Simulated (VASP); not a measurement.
OSZICAR of a VASP run on GeF4 (space group I-43m):

**OSZICAR**
```
       N       E                     dE             d eps       ncg     rms          rms(c)
DAV:   1     0.499793798266E+03    0.49979E+03   -0.22844E+04   602   0.332E+03
DAV:   2     0.340847913819E+02   -0.46571E+03   -0.45400E+03   612   0.840E+02
DAV:   3    -0.231909940864E+02   -0.57276E+02   -0.57112E+02   516   0.197E+02
DAV:   4    -0.259795948224E+02   -0.27886E+01   -0.27855E+01   653   0.488E+01
DAV:   5    -0.260350508715E+02   -0.55456E-01   -0.55431E-01   558   0.659E+00    0.107E+01
DAV:   6    -0.233205905489E+02    0.27145E+01   -0.92188E+00   719   0.785E+01    0.437E+00
DAV:   7    -0.232974652686E+02    0.23125E-01   -0.82894E-01   563   0.685E+00    0.238E+00
DAV:   8    -0.232709120317E+02    0.26553E-01   -0.13943E-01   662   0.522E+00    0.453E-01
DAV:   9    -0.232690669252E+02    0.18451E-02   -0.21125E-02   759   0.458E+00    0.155E-01
DAV:  10    -0.232695625821E+02   -0.49566E-03   -0.36178E-03   634   0.546E-01    0.745E-02
DAV:  11    -0.232696046823E+02   -0.42100E-04   -0.26862E-04   579   0.224E-01    0.394E-02
DAV:  12    -0.232696094820E+02   -0.47997E-05   -0.13482E-05   683   0.438E-02    0.199E-02
DAV:  13    -0.232696117217E+02   -0.22396E-05   -0.10568E-05   596   0.885E-02    0.246E-03
DAV:  14    -0.232696117952E+02   -0.73577E-07   -0.62814E-07   327   0.130E-02
   1 F= -.23269612E+02 E0= -.23269612E+02  d E =-.411751E-15
```

**Question.** Which electronic solver shows in the log?

**Answer.** It is blocked Davidson (ALGO = Normal, or the opening steps of other solvers). The INCAR had ALGO = Normal.

**Question.** Can the final energy be trusted as converged?

**Answer.** Self-consistency was reached. It stopped with EDIFF = 1E-6, NELM = 100 (PBE GGA, plane waves, VASP's PBE PAW potentials (set 64)).

The structure comes from a computed database's GeF4 entry (I-43m); how it stands against other phases isn't given here. The cell was not relaxed at this level.
